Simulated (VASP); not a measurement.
Computed with HSE06 screened hybrid, VASP's PBE PAW potentials (set 64) (plane waves; VASP 6.6.1).

VASP input:

**POSCAR**
```
ZnSe
1.0
  0.0000000000   2.8698492404   2.8698492404
  2.8698492404   0.0000000000   2.8698492404
  2.8698492404   2.8698492404   0.0000000000
Zn Se
1 1
Cart
  2.8698492404   5.7396984808   2.8698492404
  1.4349246202   1.4349246202   1.4349246202
```

**KPOINTS_OPT**
```
named points and PBE's band edges
8
Reciprocal
  0.000000   0.000000   0.000000 1 ! GAMMA
 -0.500000  -0.500000   0.000000 1 ! X
  0.000000   0.000000   0.500000 1 ! L
 -0.500000  -0.250000   0.250000 1 ! W
 -0.375000   0.000000   0.375000 1 ! K
 -0.375000  -0.375000   0.250000 1 ! U
  0.000000   0.000000   0.035710 1 ! near an edge
 -0.035710  -0.035710   0.000000 1 ! near an edge
```

**INCAR**
```
! general
SYSTEM    =  ZnSe
PREC      =  Accurate
ENCUT     =  520
LREAL     =  .FALSE.
LASPH     =  .TRUE.
ISYM      =  3

! electronic loop
EDIFF     =  1E-6
NELM      =  60
ALGO      =  Normal
LMAXMIX   =  4

! smearing
ISMEAR    =  0
SIGMA     =  0.05

! functional
GGA       =  PE
LHFCALC   =  .TRUE.
AEXX      =  0.25
HFSCREEN  =  0.2
PRECFOCK  =  Fast

! ions
ISIF      =  2

! output
LWAVE     =  .FALSE.
LCHARG    =  .FALSE.
```

**KPOINTS**
```
Automatic mesh
0
Gamma
6 6 6
0 0 0
```

POTCAR, in this order: Zn Se (PBE.64 set). Program: vasp_std. Read from the step before: WAVECAR.

The resulting files:

OSZICAR:
```
       N       E                     dE             d eps       ncg     rms          rms(c)
DAV:   1    -0.746170346926E+01   -0.74617E+01   -0.79439E-01   531   0.267E+01    0.206E+00
DAV:   2    -0.744508720980E+01    0.16616E-01   -0.19518E-01   491   0.931E+00    0.110E+00
DAV:   3    -0.744495279795E+01    0.13441E-03   -0.19223E-02   506   0.240E+00    0.703E-01
DAV:   4    -0.744458753386E+01    0.36526E-03   -0.14830E-03   466   0.491E-01    0.414E-01
DAV:   5    -0.744446481763E+01    0.12272E-03   -0.23589E-04   524   0.164E-01    0.239E-01
DAV:   6    -0.744443467834E+01    0.30139E-04   -0.46491E-05   456   0.691E-02    0.133E-01
DAV:   7    -0.744442163205E+01    0.13046E-04   -0.51725E-06   446   0.266E-02    0.731E-02
DAV:   8    -0.744441677965E+01    0.48524E-05   -0.20195E-06   441   0.129E-02    0.391E-02
DAV:   9    -0.744441506781E+01    0.17118E-05   -0.69211E-07   243   0.749E-03    0.210E-02
DAV:  10    -0.744441480645E+01    0.26136E-06   -0.32117E-07   213   0.536E-03
   1 F= -.74444148E+01 E0= -.74444148E+01  d E =-.696957E-18
       N       E                     dE             ncg
```

OUTCAR:
```
------------------------ aborting loop because EDIFF is reached ----------------------------------------
  FORCE on cell =-STRESS in cart. coord.  units (eV):
  Direction    XX          YY          ZZ          XY          YZ          ZX
  --------------------------------------------------------------------------------------
  Total       -0.3632965     -0.3632965     -0.3632965      0.0000000      0.0000000      0.0000000
  in kB      -12.3130183    -12.3130183    -12.3130183      0.0000000      0.0000000      0.0000000
  external PRESSURE =     -12.3130183 kB  Pullay stress =       0.0000000 kB
  volume of cell :       47.27
      direct lattice vectors                 reciprocal lattice vectors
     0.000000000  2.869849240  2.869849240    -0.174225180  0.174225180  0.174225180
     2.869849240  0.000000000  2.869849240     0.174225180 -0.174225180  0.174225180
     2.869849240  2.869849240  0.000000000     0.174225180  0.174225180 -0.174225180
  FREE ENERGIE OF THE ION-ELECTRON SYSTEM (eV)
  ---------------------------------------------------
  free  energy   TOTEN  =        -7.4444148064 eV

  energy  without entropy=       -7.4444148064  energy(sigma->0) =       -7.44441481

  exchange ACFDT corr.  =         0.00000000  see jH, gK, PRB 81, 115126
```
(Selected blocks of OUTCAR.)

The compound is ZnSe in the zinc blende structure. The cell was relaxed first with PBE and is held fixed here, so a stress remains under HSE06.
